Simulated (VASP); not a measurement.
SiC (zinc blende): the PBEsol mean ε∞ (DFPT) against the volume, with the cell scaled uniformly; the unscaled cell has 10.360 Å³/atom. VASP (PAW), 520 eV cut-off, Γ-centred mesh (17×17×17 for the three smallest volumes, 12×12×12 for the others), Gaussian smearing of 0.010 eV, potentials Si C. Fit the value as a straight line in ln V.

| V (Å³/atom) | PBEsol mean ε∞ (DFPT) |
|---|---|
| 9.117 | 6.80 |
| 9.428 | 6.86 |
| 9.739 | 6.92 |
| 10.049 | 7.00 |
| 10.36 | 7.08 |
| 10.671 | 7.17 |

Fit the rows as the text says and predict the value at 10.982.

The slope against ln V is 2.35. The line misses the rows by up to 0.02 and gives 7.22 at 10.982. The run gave 7.26, +0.04 from the line.

Left out are failed runs and those whose mesh is unfit for this quantity.

The compound is SiC in the zinc blende structure. The cell was not relaxed at this level.
